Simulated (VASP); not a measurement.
Fe:

```xyz
1
Lattice="2.3343 0.0000 0.0000 0.0000 2.3343 0.0000 0.0000 0.0000 2.3343" Properties=species:S:1:pos:R:3 pbc="T T T"
Fe    0.0000    0.0000    0.0000
```

The cell was built by a generator and needn't be a form met in nature.

| Quantity | Value |
| --- | --- |
| Program | VASP 6.6.1 |
| Task | relaxation of cell and atoms |
| Functional | LDA |
| Potentials or basis | VASP PAW LDA potentials, release 64 (Fe) |
| Cutoff | 600 eV |
| k mesh | 13 × 13 × 13 |
| Occupations | fermi-dirac, width 0.1 eV |
| Spin | no spin polarisation |

At the start: pressure -28.5 GPa; volume 12.72 Å³/atom.

Where does the relaxation end?

Over 7 steps the energy falls by 198.4 meV/atom and the volume is 10.80 Å³/atom (-15.1 %); space group Pm-3m (No. 221, to 0.05 Å).

Step by step:
| step | energy change (eV) | largest force (eV/Å) | pressure (GPa) | volume (Å³) |
| --- | --- | --- | --- | --- |
| 1 | 0.0000 | 0.0000 | -28.46 | 12.72 |
| 2 | 0.1308 | 0.0000 | 68.84 | 9.00 |
| 3 | -0.1980 | 0.0000 | -1.67 | 10.87 |
| 4 | -0.1983 | 0.0000 | -0.37 | 10.82 |
| 5 | -0.1983 | 0.0000 | 0.43 | 10.78 |
| 6 | -0.1983 | 0.0000 | -0.45 | 10.82 |
| 7 | -0.1984 | 0.0000 | -0.02 | 10.80 |

Final structure:
```
Fe
1.0
     2.21042    0.00000    0.00000
     0.00000    2.21042    0.00000
     0.00000    0.00000    2.21042
Fe
1
Direct
  0.00000 0.00000 0.00000
```

Caveat: the volume moved by over 15 % at a fixed basis, so the end points are rough; the run has no spin polarisation.

Time and hardware: the LDA cell relaxation behind this took 18 s of wall time on one MPI rank of AMD EPYC 9R45 (Zen 5). Launch command: `mpirun -np 1 vasp_std > vasp.out`. The host was shared with other jobs, which can slow a run.
